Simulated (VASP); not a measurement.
```
CELL_PARAMETERS angstrom
      1.90140    -3.29332     0.00000
      1.90140     3.29332     0.00000
      0.00000     0.00000     6.72561
ATOMIC_POSITIONS crystal
  Zr 0.00000 0.00000 0.00000
  Se 0.33333 0.66667 0.23507
  Se 0.66667 0.33333 0.76493
```

The numbers are results of PBE GGA, VASP's PBE PAW potentials (set 64) (plane waves; VASP 6.6.1), not measurements. Run with 480 eV cut-off, 8×8×4 Γ-centred mesh, Gaussian smearing of 0.050 eV, potentials Zr_sv Se.

Without a dispersion term in the relaxation, distances and binding between the weakly bound layers, chains or molecules are unreliable, and so is what depends on them.

Each row applies one change to this cell, which was relaxed at other settings and keeps the small stress of the first row; at a fixed cut-off the stress holds a Pulay part, so it need not integrate to ΔE exactly. Stress is in GPa, positive when the cell is compressed.

| change | ΔE (meV/atom) | σxx | σyy | σzz | largest shear component, with its sign (GPa) |
|---|---|---|---|---|---|
| none | 0.0 | 0.01 | 0.01 | 0.16 | 0.00 |
| uniaxial strain of +3.0 % along y | [?] | [?] | [?] | [?] | [?] |
| shear strain γ_xz = +1.0 % | 0.5 | 0.03 | 0.02 | 0.17 | -0.55 |
| uniaxial strain of -4.0 % along z | [?] | [?] | [?] | [?] | [?] |
| isotropic strain of -0.5 % | 1.6 | 1.15 | 1.15 | 1.18 | 0.00 |
| uniaxial strain of -4.0 % along z with the ions relaxed | 2.0 | 0.03 | 0.03 | 0.47 | 0.00 |
| uniaxial strain of -0.5 % along y | 0.3 | 0.22 | 0.67 | 0.42 | -0.09 |

Problem. Fill in the missing entries.

Solution. 
- uniaxial strain of +3.0 % along y, ΔE (meV/atom): 9.4
- uniaxial strain of +3.0 % along y, σxx: -1.12
- uniaxial strain of +3.0 % along y, σyy: -3.50
- uniaxial strain of +3.0 % along y, σzz: -1.21
- uniaxial strain of +3.0 % along y, largest shear component, with its sign (GPa): 0.38
- uniaxial strain of -4.0 % along z, ΔE (meV/atom): 15.0
- uniaxial strain of -4.0 % along z, σxx: 2.31
- uniaxial strain of -4.0 % along z, σyy: 2.31
- uniaxial strain of -4.0 % along z, σzz: 4.14
- uniaxial strain of -4.0 % along z, largest shear component, with its sign (GPa): 0.00

Failed runs are left out, and for metals the shear rows, which the mesh's noise covers.

The compound is ZrSe2 in the 1T layered structure.
